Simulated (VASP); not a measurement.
Elastic constants (GPa) of a crystal from LDA (Ceperley-Alder, Perdew-Zunger), VASP's LDA PAW potentials (set 64) (VASP):

|  | xx | yy | zz | yz | xz | xy |
|---|---|---|---|---|---|---|
| xx | 303.7 | 220.7 | 164.3 | 0.0 | 0.0 | 0.0 |
| yy | 220.7 | 303.7 | 164.3 | 0.0 | 0.0 | 0.0 |
| zz | 164.3 | 164.3 | 331.4 | 0.0 | 0.0 | 0.0 |
| yz | 0.0 | 0.0 | 0.0 | 39.5 | 0.0 | 0.0 |
| xz | 0.0 | 0.0 | 0.0 | 0.0 | 39.5 | 0.0 |
| xy | 0.0 | 0.0 | 0.0 | 0.0 | 0.0 | 41.5 |

Finite-difference elastic constants of metals are sensitive to mesh and smearing; shear constants can be off by tens of GPa.

Work out the Voigt, Reuss and Hill moduli, Young's modulus and Poisson's ratio.

All eigenvalues are positive (smallest 39.5 GPa), so the crystal is elastically stable. K_V = (C11+C22+C33+2(C12+C13+C23))/9 = (938.8 + 2×549.3)/9 = 226.4 GPa; G_V = (938.8 − 549.3 + 3×120.5)/15 = 50.1 GPa. From the compliances, K_R = 226.0 GPa and G_R = 45.4 GPa. Hill: K = 226.2 GPa, G = 47.7 GPa, E = 9KG/(3K+G) = 133.7 GPa, ν = (3K−2G)/(2(3K+G)) = 0.401. K/G = 4.74, above Pugh's 1.75; universal anisotropy A^U = 0.52.

With a density of 12.45 g/cm³, what are the mean sound speeds?

v_l = √((K+4G/3)/ρ) = 4.82 km/s and v_t = √(G/ρ) = 1.96 km/s. The crystal is Pd (space group P6_3/mmc), hexagonal.

The structure comes from a computed database's Pd entry (P6_3/mmc). It is a hypothetical hcp form: real palladium is fcc, so these constants aren't those of the ordinary metal. It was relaxed first, which changed the volume by -9 %.
